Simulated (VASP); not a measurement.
# Be4TeSe3 (R3m) in VASP: notebook, part 2 of 2

VASP 6.6.1.

### Step 3. Relaxation of cell and atoms, PBE

This run uses another cell than the first one, of 19.62 Å³/atom, 1.106 times its volume.

The input, INCAR:

```
SYSTEM = Be4TeSe3
PREC     = Normal         ! precision mode
ENCUT    = 520            ! plane-wave cutoff, eV
EDIFF    = 1E-4           ! SCF threshold, eV
ISMEAR   = 0              ! smearing method
SIGMA    = 0.15           ! smearing width, eV
LREAL    = .False.        ! projectors in reciprocal space
LASPH    = .True.         ! aspherical terms in the spheres
NELM     = 60             ! most SCF steps
ALGO     = Fast           ! electronic algorithm
ISIF     = 3              ! what is computed and relaxed
LWAVE    = .False.        ! write WAVECAR
LCHARG   = .False.        ! write CHGCAR
GGA      = PE             ! functional
IBRION   = 2              ! ionic algorithm
NSW      = 24             ! ionic steps
EDIFFG   = -0.08          ! ionic threshold
```

The input, KPOINTS:

```
regular mesh
0
Gamma
  4 4 2
  0 0 0
```

The input, POSCAR:

```
Be4TeSe3
1.0
    3.8115773000      0.0000000000      0.0000000000
    0.0000000000      3.8115773000      0.0000000000
    0.0000000000      0.0000000000     10.8015243400
Be Te Se
4 1 3
Direct
    0.0000000000      0.0000000000      0.2470706600
    0.5000000000      0.5000000000      0.0000000000
    0.0000000000      0.0000000000      0.7529293400
    0.5000000000      0.5000000000      0.5000000000
    0.0000000000      0.0000000000      0.0000000000
    0.5000000000      0.5000000000      0.7503884400
    0.0000000000      0.0000000000      0.5000000000
    0.5000000000      0.5000000000      0.2496115600
```

Potentials or basis: VASP PAW PBE potentials, release 64 (Be, Te, Se).

On the command line:

```sh
> cat potpaw_PBE.64/Be/POTCAR potpaw_PBE.64/Te/POTCAR potpaw_PBE.64/Se/POTCAR > POTCAR
> mpirun -np 1 vasp_std > vasp.out
```

OUTCAR:

```text
SYSTEM = Be4TeSe3
   PREC = Normal
   ENCUT = 520
   EDIFF = 1E-4
   ISMEAR = 0
   LREAL = .False.
   LASPH = .True.
   NELM = 60
   ISIF = 3
   GGA = PE
   IBRION = 2
   NSW = 24
   EDIFFG = -0.08

 ion  position               nearest neighbor table
   1  0.000  0.000  0.247-   5 2.67
   2  0.500  0.500  0.000-   5 2.70   5 2.70   5 2.70   5 2.70
   3  0.000  0.000  0.753-   5 2.67
   4  0.500  0.500  0.500-
   5  0.000  0.000  0.000-   1 2.67   3 2.67   2 2.70   2 2.70   2 2.70   2 2.70
   6  0.500  0.500  0.750-
   7  0.000  0.000  0.500-
   8  0.500  0.500  0.250-

  LATTYP: Found a simple tetragonal cell.
 ALAT       =     3.8115773000
 C/A-ratio  =     2.8338725650

  Lattice vectors:

 A1 = (   3.8115773000,   0.0000000000,   0.0000000000)
 A2 = (   0.0000000000,   3.8115773000,   0.0000000000)
 A3 = (   0.0000000000,   0.0000000000,  10.8015243400)

Analysis of symmetry for initial positions (statically):
=====================================================================
 Subroutine PRICEL returns:
 Original cell was already a primitive cell.

 Routine SETGRP: Setting up the symmetry group for a
 simple tetragonal supercell.

 Subroutine GETGRP returns: Found 16 space group operations
 (whereof 16 operations were pure point group operations)
 out of a pool of 16 trial point group operations.

The static configuration has the point symmetry D_4h.

Analysis of symmetry for dynamics (positions and initial velocities):
[... 146 lines left out ...]
  volume of cell :      156.93
 maximum number of plane-waves:      4236
   NGX = 15   NGY = 15   NGZ = 41

--------------------------------------- Ionic step        1  -------------------------------------------

 number of electron      32.0000001 magnetization

 Free energy of the ion-electron system (eV)
  ---------------------------------------------------
  ext. energy  EPLUGINS =         0.00000000
  ---------------------------------------------------
  free energy    TOTEN  =       -28.20592282 eV

  energy without entropy =      -28.18115969  energy(sigma->0) =      -28.19354125

 E-fermi :   3.8634     XC(G=0):  -9.3628

 val. band max:        3.8125307118   @ k =   0.5000   0.0000   0.0000
 cond. band min:       3.8694305675   @ k =   0.2500   0.0000   0.0000
 fundamental gap:      0.0568998557
 Fermi energy:         3.8633767845

 k-point     1 :       0.0000    0.0000    0.0000
  band No.  band energies     occupation
      1      -9.3214      2.00000
      2      -8.7694      2.00000
      3      -8.4386      2.00000
      4      -7.3675      2.00000
      5      -1.1093      2.00000
      6       0.7262      2.00000
[... 612 lines left out ...]
--------------------------------------- Ionic step        9  -------------------------------------------

 number of electron      31.9999983 magnetization

 Free energy of the ion-electron system (eV)
  ---------------------------------------------------
  ext. energy  EPLUGINS =         0.00000000
  ---------------------------------------------------
  free energy    TOTEN  =       -29.43111098 eV

  energy without entropy =      -29.40472234  energy(sigma->0) =      -29.41791666

 E-fermi :   5.9301     XC(G=0): -10.1087

 val. band max:        5.9132164953   @ k =   0.2500   0.0000   0.0000
 cond. band min:       5.9417537382   @ k =   0.0000   0.0000   0.5000
 fundamental gap:      0.0285372430
 Fermi energy:         5.9300575854

 k-point     1 :       0.0000    0.0000    0.0000
  band No.  band energies     occupation
      1      -8.7528      2.00000
      2      -7.7714      2.00000
      3      -7.4030      2.00000
      4      -5.7824      2.00000
      5      -0.4216      2.00000
      6       2.1184      2.00000
[... 312 lines left out ...]
  FREE ENERGIE OF THE ION-ELECTRON SYSTEM (eV)
  ---------------------------------------------------
  free  energy   TOTEN  =       -29.4311109789 eV

  energy  without entropy=      -29.4047223444  energy(sigma->0) =      -29.41791666

 reached required accuracy - stopping structural energy minimisation
```

OSZICAR:

```text
N       E                     dE             d eps       ncg     rms          rms(c)
DAV:   1     0.124099953890E+03    0.12410E+03   -0.12251E+04   504   0.125E+03
DAV:   2    -0.154393347659E+02   -0.13954E+03   -0.13251E+03   667   0.186E+02
DAV:   3    -0.282630603511E+02   -0.12824E+02   -0.12346E+02   662   0.613E+01
[... 64 lines left out ...]
DAV:   1    -0.294335024464E+02   -0.82931E-02   -0.63568E-01   539   0.401E+00    0.406E-01
RMM:   2    -0.294322201968E+02    0.12822E-02   -0.28008E-02   506   0.947E-01    0.179E-01
RMM:   3    -0.294312776724E+02    0.94252E-03   -0.41562E-03   512   0.384E-01    0.898E-02
RMM:   4    -0.294311064879E+02    0.17118E-03   -0.11278E-03   510   0.183E-01    0.402E-02
RMM:   5    -0.294311109789E+02   -0.44910E-05   -0.13410E-04   307   0.815E-02
   9 F= -.29431111E+02 E0= -.29417917E+02  d E =-.587716E-02
```

Run time: 59 s. Hardware: 1 thread of Intel Xeon 6975P-C (Granite Rapids), shared host; peak memory 0.21 GiB.

Results:

```yaml
Free_energy: -29.4311 eV
Relaxed_volume: 16.26 Å³/atom
Relaxed_cell: a = 3.627 Å, b = 3.627 Å, c = 9.888 Å, α = 90.00°, β = 90.00°, γ = 90.00°
Space_group_after_relaxing_to_0.05_Å: P4/mmm (No. 123)
Energy_gained_by_relaxing: 153.1 meV/atom
Ionic_steps: 9
Pressure_after_relaxing: -0.1 GPa
Largest_force_after_relaxing: 0.052 eV/Å
Band_gap_on_the_k_mesh: none (metal or under the smearing width)
```

Forces on the atoms (eV/Å):
```
Be   0.000  0.000  0.001
Be   0.000  0.000  0.000
Be   0.000  0.000 -0.001
Be   0.000  0.000  0.000
Te   0.000  0.000  0.000
Se   0.000  0.000 -0.052
Se   0.000  0.000  0.000
Se   0.000  0.000  0.052
```

Step by step:
| step | energy change (eV) | largest force (eV/Å) | pressure (GPa) | volume (Å³) |
| --- | --- | --- | --- | --- |
| 1 | 0.0000 | 0.4243 | -10.32 | 156.93 |
| 2 | -1.0676 | 0.6436 | -0.17 | 129.93 |
| 3 | -1.0687 | 0.6487 | 0.16 | 129.30 |
| 4 | -1.1192 | 0.5435 | 0.22 | 129.08 |
| 5 | -1.2067 | 0.1869 | 0.77 | 128.38 |
| 6 | -1.2089 | 0.1653 | 1.03 | 128.19 |
| 7 | -1.2172 | 0.1100 | -0.87 | 131.44 |
| 8 | -1.2193 | 0.1267 | -0.34 | 130.41 |
| 9 | -1.2252 | 0.0522 | -0.11 | 130.04 |

Final structure:
```cif
data_structure
_symmetry_space_group_name_H-M 'P 1'
_symmetry_Int_Tables_number 1
_cell_length_a 3.6266
_cell_length_b 3.6266
_cell_length_c 9.8878
_cell_angle_alpha 90.000
_cell_angle_beta 90.000
_cell_angle_gamma 90.000
_cell_volume 130.04
loop_
_atom_site_label
_atom_site_type_symbol
_atom_site_fract_x
_atom_site_fract_y
_atom_site_fract_z
_atom_site_occupancy
Be1 Be 0.00000 0.00000 0.26567 1
Be2 Be 0.50000 0.50000 0.00000 1
Be3 Be 0.00000 0.00000 0.73433 1
Be4 Be 0.50000 0.50000 0.50000 1
Te1 Te 0.00000 0.00000 0.00000 1
Se1 Se 0.50000 0.50000 0.74130 1
Se2 Se 0.00000 0.00000 0.50000 1
Se3 Se 0.50000 0.50000 0.25870 1
```

Levels at points of the mesh, in eV from the Fermi level:
| k point | band 14 | band 15 | band 16 | band 17 | band 18 | band 19 |
| --- | --- | --- | --- | --- | --- | --- |
| (0.00, 0.00, 0.00) | -0.74 | -0.49 | -0.29 | -0.29 | 1.93 | 1.95 |
| (0.50, 0.00, 0.00) | -0.57 | -0.34 | -0.02 | 2.35 | 2.53 | 2.60 |
| (0.50, 0.50, 0.00) | -3.19 | -2.79 | -2.79 | -0.52 | -0.03 | 3.78 |
| (0.00, 0.00, 0.50) | -0.97 | -0.90 | -0.90 | 0.01 | 0.15 | 3.78 |
| (0.50, 0.00, 0.50) | -1.01 | -0.95 | -0.07 | 2.62 | 2.63 | 2.64 |
| (0.50, 0.50, 0.50) | -3.53 | -3.43 | -3.43 | 0.55 | 1.20 | 1.43 |

Caveat: the k mesh is coarse (spacing up to 0.41 Å⁻¹), so the values aren't converged; the volume moved by over 15 % at a fixed basis, so the end points are rough; the relaxation stopped at a loose force limit of 0.08 eV/Å, so its end isn't a converged minimum. The run has no spin-orbit coupling, so splittings on Te are missing.
